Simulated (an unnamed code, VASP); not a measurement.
# CrTe (rocksalt prototype): VASP beside the unnamed code

Aim: how closely do two programs agree when they are given the same cell, functional and k mesh? The cell is invented: As first built, before any earlier steps moved the atoms or strained the cell (in the runner's words): rocksalt prototype, lattice guessed from radii. It may not be a known or stable phase. The cell is taken from a series of runs on this material, whose earlier steps may have relaxed, scaled, displaced or heated it; both programs get it as it stands.

Program: the unnamed code. Level of theory: plane waves, with VASP 6.6.1 beside it; PBE, DFT+U. Results are calculated unless marked as measured.

### Step 1. Set-up

The structure is cubic, space group Fm-3m (No. 225). The conventional cell has a = 5.839 Å, b = 5.839 Å, c = 5.839 Å, α = 90.00°, β = 90.00°, γ = 90.00°. Nearest to Cr lie 6 Te at 2.92 Å. Nearest to Te lie 6 Cr at 2.92 Å. As first built, before any earlier steps moved the atoms or strained the cell (in the runner's words): rocksalt prototype, lattice guessed from radii. Farther neighbours and most contacts between anions are not listed.

### Step 2. The unnamed code: relaxation of cell and atoms, PBE, DFT+U

The unnamed code runs on its default PAW (the set named soft_2) files.

The relaxed volume is the usual yardstick between codes: in a stiff, nearly cubic crystal its relative difference is about their pressure difference at one cell divided by the bulk modulus.

Input file input.yaml:

```yaml
crystal:
  lattice:
    - [0.0, 2.9197, 2.9197]
    - [2.9197, 0.0, 2.9197]
    - [2.9197, 2.9197, 0.0]
  atoms:
    - { symbol: Cr, position: [0.0, 0.0, 0.0], spin: 3.0 }
    - { symbol: Te, position: [0.5, 0.5, 0.5] }
magnetization:
  spin_polarized: true
kpoints:
  mp_grid: { grid: [7, 7, 7] }
hamiltonian:
  xc: pbe
  hubbard:
    sites: [{ species: Cr, l: d, u_eff: 2.27 }]
    projectors: ortho-atomic
scf:
  occupations: { method: fermi_dirac, width: 0.05 }
output: {}
relax:
  cell: {}
  max_steps: 40
```

The run is started by

```
$ dft run input.yaml --threads 4 --pin off --max-ram 8192MiB --backend cpu --events-out ev --progress --plain --runs-dir out
```

Numbers of over 12 decimals in the logs are rounded to 6 here.

Log:

```text
Engine: dft, aarch64-unknown-linux-gnu
Pseudopotentials: kind: paw
Pseudopotential: Cr, paw, valence charge 14, recommended cutoff 420 eV (normal), Cr.paw
Pseudopotential: Te, paw, valence charge 16, recommended cutoff 420 eV (normal), Te.paw
Functional definition: PBE
  parameter kappa = 0.804
  parameter beta = 0.066725
  exchange = pbe_x(kappa = kappa, mu = beta*pi^2/3)
  correlation = pbe_c(beta = beta)
Crystal: 2 atoms, lattice volume = 49.779 Å³
Basis set: ecut = 420 eV, 941 PW (Γ), exchange–correlation on 60×60×60 points (8 copies of the dense FFT grid, shifted against one another)
Bands: 21, of which v1, the nominal top of the filled ones, is band 15 counted from 1 (14 counted from 0)
Symmetry: 48 space group operations
Space group: Fm-3m (ITA 225), of the structure as read, at distance tolerance 3.7e-5 Å
Magnetic group: BNS 225.116 (UNI 1618), of the structure as read, at distance tolerance 3.7e-5 Å
k-points: 20 of 343
Non-local potential: Cr, projectors of the file, l = 0: 3, l = 1: 2, l = 2: 3, l = 3: 1
Non-local potential: Te, projectors of the file, l = 0: 2, l = 1: 2, l = 2: 2, l = 3: 2
PAW form: soft (Blöchl's): semilocal exchange-correlation on the pseudo side does not see the compensation charge
PAW one-centre angular grid: Cr, 590 points (default); XC on 64 Gauss nodes
PAW one-centre angular grid: Te, 590 points (default); XC on 64 Gauss nodes
Initial density: superposition of atomic densities (chi_scale 0.1, normalization cell)
Starting moments: Σ|m| = 3 μB on 1 of 2 sites
Initial wavefunctions: pseudopotential atomic-orbital guess
Functional: x = pbe(κ = 0.804, μ = 0.219515), c = pbe(β = 0.066725)
SCF iter   1: F=—  HF=-10356.667156 eV  |F-HF|=—  |Δ(HF+E_count)|=         —  Δρ=7.26e-2 (↑1.83e-2 ↓7.26e-2)  dr2=3.11e0  dr2_m=7.50e-1  M=4.000 μB ∫|m|=4.126 μB  β_m=1.00  ethr=3.10e-3  ⟨swp⟩=5.4  Hψ=3829  notcnv=0
preconditioner: auto → Kerker (q_TF=auto, 2.507 Å⁻¹)  [metal: Δε(μ)=0.089 eV  Ē_g=7.985 eV  σ=0.050 eV  W_gap=0.41  n_scr=14 (ndim 8)  ℏωp=18.2 eV  f_vac=0.000  D(μ)=0.89/eV (n_scr^D=0)]
spin=Collinear: Kerker preconditioning applied to the charge; magnetization (m = ρ↑ − ρ↓) channel mixes plain (no charge-response kernel on spin).
SCF iter   2: F=—  HF=-10356.526521 eV  |F-HF|=—  |Δ(HF+E_count)|=   1.41e-1  Δρ=2.44e-2 (↑1.05e-2 ↓2.44e-2)  dr2=4.76e-1  dr2_m=9.58e-2  M=4.000 μB ∫|m|=4.369 μB  β_m=1.00  ethr=3.10e-3  ⟨swp⟩=2.3  Hψ=1695  notcnv=0  defer=41
SCF iter   3: F=—  HF=-10356.585488 eV  |F-HF|=—  |Δ(HF+E_count)|=   5.90e-2  Δρ=1.17e-2 (↑1.17e-2 ↓8.30e-3)  dr2=5.54e-2  dr2_m=2.68e-2  M=4.000 μB ∫|m|=4.506 μB  β_m=1.00  ethr=1.59e-3  ⟨swp⟩=2.0  Hψ=1151  notcnv=0  defer=41
SCF iter   4: F=—  HF=-10356.667238 eV  |F-HF|=—  |Δ(HF+E_count)|=   8.18e-2  Δρ=2.30e-3 (↑2.04e-3 ↓2.30e-3)  dr2=9.43e-3  dr2_m=2.21e-4  M=4.000 μB ∫|m|=4.540 μB  β_m=1.00  ethr=1.85e-4  ⟨swp⟩=2.1  Hψ=1600  notcnv=0  defer=41
SCF iter   5: F=—  HF=-10356.741882 eV  |F-HF|=—  |Δ(HF+E_count)|=   7.46e-2  Δρ=3.99e-3 (↑3.99e-3 ↓1.39e-3)  dr2=5.05e-3  dr2_m=2.86e-3  M=4.000 μB ∫|m|=4.589 μB  β_m=1.00  ethr=3.14e-5  ⟨swp⟩=2.0  Hψ=1565  notcnv=0  defer=41
SCF iter   6: F=—  HF=-10356.774995 eV  |F-HF|=—  |Δ(HF+E_count)|=   3.31e-2  Δρ=6.84e-4 (↑6.84e-4 ↓6.64e-4)  dr2=7.90e-4  dr2_m=8.73e-6  M=4.000 μB ∫|m|=4.592 μB  β_m=1.00  ethr=1.68e-5  ⟨swp⟩=1.8  Hψ=1241  notcnv=0  defer=41
SCF iter   7: F=—  HF=-10356.797546 eV  |F-HF|=—  |Δ(HF+E_count)|=   2.26e-2  Δρ=7.15e-4 (↑7.15e-4 ↓6.28e-4)  dr2=8.58e-5  dr2_m=1.84e-4  M=4.000 μB ∫|m|=4.606 μB  β_m=1.00  ethr=2.63e-6  ⟨swp⟩=2.0  Hψ=1219  notcnv=0  defer=41
SCF iter   8: F=—  HF=-10356.808706 eV  |F-HF|=—  |Δ(HF+E_count)|=   1.12e-2  Δρ=8.11e-4 (↑8.11e-4 ↓5.44e-4)  dr2=9.24e-4  dr2_m=1.14e-5  M=4.000 μB ∫|m|=4.607 μB  β_m=0.30  ethr=2.86e-7  ⟨swp⟩=2.0  Hψ=1568  notcnv=0  defer=41
SCF iter   9: F=—  HF=-10356.814660 eV  |F-HF|=—  |Δ(HF+E_count)|=   5.95e-3  Δρ=5.08e-4 (↑2.30e-4 ↓5.08e-4)  dr2=2.87e-4  dr2_m=1.46e-5  M=4.000 μB ∫|m|=4.612 μB  β_m=1.00  ethr=2.86e-7  ⟨swp⟩=2.0  Hψ=1402  notcnv=0  defer=41
SCF iter  10: F=—  HF=-10356.817778 eV  |F-HF|=—  |Δ(HF+E_count)|=   3.12e-3  Δρ=1.22e-3 (↑1.22e-3 ↓1.46e-4)  dr2=6.57e-4  dr2_m=2.12e-4  M=4.000 μB ∫|m|=4.624 μB  β_m=1.00  ethr=2.86e-7  ⟨swp⟩=2.5  Hψ=1433  notcnv=0  defer=41
[...]
SCF converged after 6 iterations
Magnetization: 4.0000 μB (17.0000 up, 13.0000 down)
Absolute magnetization: 4.6108 μB (∫|ρ↑−ρ↓|, with the PAW one-centre terms)
Spin contamination: 0.2266 ħ² per cell (⟨S²⟩ above its minimum at these occupations)
Per-site moments (μB) at R_I (Å): [(3.957979, 1.197545), (-0.246369, 1.197545)]
Free energy (F): -10356.823556 eV
Harris-Foulkes:  -10356.823556 eV  (|F-HF|=3.64e-12)
Internal energy: -10356.815979 eV  (E = F + TS)
E sigma→0 (E₀):  -10356.819768 eV
Entropy (-TS):   -0.007577 eV (-3.789 meV/atom)
Fermi energy:    10.535862 eV
--- Per-component energies (eV) ---
  E_band       = -487.957146
  E_kinetic    = 522.865426
  E_local      = -2837.712853  (includes V_loc(G=0)·N_el)
  E_nonlocal   = -222.925175
  E_hartree    = 1481.491724
  E_xc         = -261.693171
  E_vxc        = -279.214876  (∫ρ·V_xc dr)
  E_hubbard    = 0.734198  (on-site DFT+U / exact-exchange correction)
  E_vhub       = -4.083646  (the Hubbard potential's part of the band-sum identity)
  E_paw        = -5864.469118  (= ΣΔE_a)
  E_vpaw       = -629.869563  (= ΣTr[D̂ρ^β])
  E_aug_tail   = 0.000195  (compensation charges beyond the density's cutoff)
  E_ewald      = -3175.107203
  E_smearing   = -0.007577  (= −TS)
  E_closure    = -0.000000  (closes the sum)
  Σ components = -10356.823556   (vs F -10356.823556, Δ=0.00e0)
--- Forces (eV/Å), atoms counted from 1 ---
  atom   1  Cr    -0.00000000     0.00000000    -0.00000000
  atom   2  Te     0.00000000    -0.00000000     0.00000000
  max |Σ_I F_I| component: 1.77e-29 eV/Å
--- Stress (GPa, compression-positive) ---
       -0.014578      -0.000000       0.000000
       -0.000000      -0.014578      -0.000000
        0.000000      -0.000000      -0.014578
  P = ⅓ Tr σ = -0.0146 GPa (-0.146 kbar)
Occupation matrices written to <dir>
--- The result so far, ahead of a search for a lower minimum behind the relaxation; the run's own can be another ---
--- Relaxed structure (3 steps of the walk, 3 accepted, 1 SCFs on fresh bases) ---
  F+E_penalty+E_count = -10356.82355637 eV   max|allowed force component| = 9.532e-30 eV/Å   (the final SCF, on the basis selected at the relaxed cell)
  cell:  # Å, volume = 48.9366 Å³
    - [0, 2.903140, 2.903140]
    - [2.903140, 0, 2.903140]
    - [2.903140, 2.903140, 0]
  atoms:
    - { symbol: Cr, position: [0, 0, 0] }
    - { symbol: Te, position: [0.5, 0.5, 0.5] }
--- Search for a lower minimum behind the relaxation: the rows below count on from the relaxation's ---
[...]
preconditioner: auto → Kerker (q_TF=auto, 2.515 Å⁻¹)  [metal: Δε(μ)=0.064 eV  Ē_g=8.073 eV  σ=0.050 eV  W_gap=0.31  n_scr=14 (ndim 8)  ℏωp=18.4 eV  f_vac=0.000  D(μ)=0.86/eV (n_scr^D=0)]
spin=Collinear: Kerker preconditioning applied to the charge; magnetization (m = ρ↑ − ρ↓) channel mixes plain (no charge-response kernel on spin).
[...]
SCF iter   9: F=—  HF=-10356.818089 eV  |F-HF|=—  |Δ(HF+E_count)|=   5.19e-3  Δρ=3.35e-4 (↑3.35e-4 ↓2.58e-4)  dr2=3.22e-6  dr2_m=3.75e-5  M=4.000 μB ∫|m|=4.596 μB  β_m=1.00  ethr=1.76e-7  ⟨swp⟩=2.2  Hψ=1430  notcnv=0  defer=40
SCF iter  10: F=—  HF=-10356.820658 eV  |F-HF|=—  |Δ(HF+E_count)|=   2.57e-3  Δρ=4.88e-4 (↑4.88e-4 ↓3.69e-5)  dr2=1.25e-4  dr2_m=2.72e-5  M=4.000 μB ∫|m|=4.601 μB  β_m=1.00  ethr=1.07e-8  ⟨swp⟩=2.5  Hψ=1497  notcnv=0  defer=40
SCF iter  11: F=—  HF=-10356.822023 eV  |F-HF|=—  |Δ(HF+E_count)|=   1.37e-3  Δρ=3.17e-4 (↑3.17e-4 ↓6.79e-5)  dr2=8.18e-5  dr2_m=7.42e-6  M=4.000 μB ∫|m|=4.600 μB  β_m=0.30  ethr=1.07e-8  ⟨swp⟩=3.0  Hψ=1580  notcnv=0  defer=40
SCF iter  12: F=—  HF=-10356.822769 eV  |F-HF|=—  |Δ(HF+E_count)|=   7.46e-4  Δρ=1.78e-4 (↑1.78e-4 ↓4.25e-5)  dr2=1.06e-5  dr2_m=5.32e-6  M=4.000 μB ∫|m|=4.603 μB  β_m=1.00  ethr=1.07e-8  ⟨swp⟩=2.5  Hψ=1491  notcnv=0  defer=40
SCF iter  13: F=—  HF=-10356.823140 eV  |F-HF|=—  |Δ(HF+E_count)|=   3.71e-4  Δρ=1.12e-4 (↑1.12e-4 ↓1.18e-5)  dr2=7.17e-6  dr2_m=1.31e-6  M=4.000 μB ∫|m|=4.604 μB  β_m=0.30  ethr=1.07e-8  ⟨swp⟩=2.0  Hψ=1152  notcnv=0  defer=40
Mixer restart at iter 13: flushing history
spin-set hold released at iteration 13 (settled: charge residual and site-moment steps within their bounds): the magnetisation degrees of freedom join the quasi-Newton model from the next iteration; the mixer history was flushed
SCF iter  14: F=—  HF=-10356.823348 eV  |F-HF|=—  |Δ(HF+E_count)|=   2.08e-4  Δρ=1.16e-4 (↑1.16e-4 ↓1.91e-5)  dr2=6.25e-6  dr2_m=1.94e-6  M=4.000 μB ∫|m|=4.605 μB  β_m=0.65  ethr=1.07e-8  ⟨swp⟩=2.0  Hψ=1049  notcnv=0  defer=40
SCF iter  15: F=—  HF=-10356.823556 eV  |F-HF|=—  |Δ(HF+E_count)|=   2.08e-4  Δρ=3.47e-5 (↑2.01e-5 ↓3.47e-5)  dr2=3.75e-7  dr2_m=1.33e-7  M=4.000 μB ∫|m|=4.607 μB  β_m=0.69  ethr=1.07e-8  ⟨swp⟩=2.2  Hψ=1413  notcnv=0  defer=40
SCF iter  16: F=—  HF=-10356.823556 eV  |F-HF|=—  |Δ(HF+E_count)|=   4.29e-7  Δρ=2.91e-5 (↑2.91e-5 ↓1.06e-5)  dr2=3.68e-7  dr2_m=1.58e-7  M=4.000 μB ∫|m|=4.607 μB  β_m=0.69  ethr=1.25e-9  ⟨swp⟩=2.0  Hψ=1394  notcnv=0  defer=40
SCF iter  17: F=-10356.823556 eV  HF=-10356.823556 eV  |F-HF|=8.52e-9  |Δ(HF+E_count)|=  2.46e-10  Δρ=5.41e-6 (↑3.31e-6 ↓5.41e-6)  dr2=1.53e-8  dr2_m=3.67e-9  M=4.000 μB ∫|m|=4.607 μB  ethr=3.33e-10  ⟨swp⟩=1.0  Hψ=2129  notcnv=0
SCF 1 converged in 17 iterations: F = -10356.823556 eV  dr2 = 1.53e-8
SCF converged after 6 iterations
Magnetization: 4.0000 μB (17.0000 up, 13.0000 down)
Absolute magnetization: 4.6108 μB (∫|ρ↑−ρ↓|, with the PAW one-centre terms)
Spin contamination: 0.2266 ħ² per cell (⟨S²⟩ above its minimum at these occupations)
Per-site moments (μB) at R_I (Å): [(3.957979, 1.197545), (-0.246369, 1.197545)]
Free energy (F): -10356.823556 eV
Harris-Foulkes:  -10356.823556 eV  (|F-HF|=3.64e-12)
Internal energy: -10356.815979 eV  (E = F + TS)
E sigma→0 (E₀):  -10356.819768 eV
Entropy (-TS):   -0.007577 eV (-3.789 meV/atom)
Fermi energy:    10.535862 eV
--- Per-component energies (eV) ---
  E_band       = -487.957146
  E_kinetic    = 522.865426
  E_local      = -2837.712853  (includes V_loc(G=0)·N_el)
  E_nonlocal   = -222.925175
  E_hartree    = 1481.491724
  E_xc         = -261.693171
  E_vxc        = -279.214876  (∫ρ·V_xc dr)
  E_hubbard    = 0.734198  (on-site DFT+U / exact-exchange correction)
  E_vhub       = -4.083646  (the Hubbard potential's part of the band-sum identity)
  E_paw        = -5864.469118  (= ΣΔE_a)
  E_vpaw       = -629.869563  (= ΣTr[D̂ρ^β])
  E_aug_tail   = 0.000195  (compensation charges beyond the density's cutoff)
  E_ewald      = -3175.107203
  E_smearing   = -0.007577  (= −TS)
  E_closure    = -0.000000  (closes the sum)
  Σ components = -10356.823556   (vs F -10356.823556, Δ=0.00e0)
--- Forces (eV/Å), atoms counted from 1 ---
  atom   1  Cr    -0.00000000     0.00000000    -0.00000000
  atom   2  Te     0.00000000    -0.00000000     0.00000000
  max |Σ_I F_I| component: 1.77e-29 eV/Å
--- Stress (GPa, compression-positive) ---
       -0.014578      -0.000000       0.000000
       -0.000000      -0.014578      -0.000000
        0.000000      -0.000000      -0.014578
  P = ⅓ Tr σ = -0.0146 GPa (-0.146 kbar)
--- Relaxed structure (3 steps of the walk, 3 accepted, 1 SCFs on fresh bases) ---
  F+E_penalty+E_count = -10356.82355637 eV   max|allowed force component| = 9.532e-30 eV/Å   (the final SCF, on the basis selected at the relaxed cell)
  cell:  # Å, volume = 48.9366 Å³
    - [0, 2.903140, 2.903140]
    - [2.903140, 0, 2.903140]
    - [2.903140, 2.903140, 0]
  atoms:
    - { symbol: Cr, position: [0, 0, 0] }
    - { symbol: Te, position: [0.5, 0.5, 0.5] }
```

Elapsed: 6.5 s, on 4 threads of Arm Neoverse V1, shared host; peak memory 0.4 GiB.

(Part 1 of 2 ends here.)

[Lines on the potential files, build, host, timing and source positions are cut from VASP's logs without a mark.]

[Logs are printed without paths, hosts, clocks, repeated set-up lines and the standing remarks that a program may print on its own settings, such as how far it seeks lower states.]

[Hosts, paths, dates, database ids (printed as entryN), source tags and the programs' standing remarks are cut or masked in the printed files.]

[VASP runs that did not converge can be left out without a line of their own.]
